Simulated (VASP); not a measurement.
Elastic constants (GPa) of a crystal from PBE GGA, VASP's PBE PAW potentials (set 64) (VASP 6.6.1):

```tsv
	xx	yy	zz	yz	xz	xy
xx	27.4	7.5	19.8	-9.7	0.0	0.0
yy	7.5	27.4	19.8	9.7	0.0	0.0
zz	19.8	19.8	62.2	0.0	0.0	0.0
yz	-9.7	9.7	0.0	28.2	0.0	0.0
xz	0.0	0.0	0.0	0.0	28.2	-9.7
xy	0.0	0.0	0.0	0.0	-9.7	9.9
```

Tensors are in the Cartesian frame of the cell as typed.

Work out the Voigt, Reuss and Hill moduli, Young's modulus and Poisson's ratio.

All eigenvalues are positive (smallest 5.7 GPa), so the crystal is elastically stable. K_V = (C11+C22+C33+2(C12+C13+C23))/9 = (117.0 + 2×47.1)/9 = 23.5 GPa; G_V = (117.0 − 47.1 + 3×66.3)/15 = 17.9 GPa. From the compliances, K_R = 17.3 GPa and G_R = 9.8 GPa. Hill: K = 20.4 GPa, G = 13.8 GPa, E = 9KG/(3K+G) = 33.9 GPa, ν = (3K−2G)/(2(3K+G)) = 0.223. K/G = 1.47, below Pugh's 1.75; universal anisotropy A^U = 4.50.

With a density of 5.99 g/cm³, what are the mean sound speeds?

v_l = √((K+4G/3)/ρ) = 2.55 km/s and v_t = √(G/ρ) = 1.52 km/s. The crystal is Te (trig), trigonal.

The compound is Te in the trig structure. It was relaxed first.
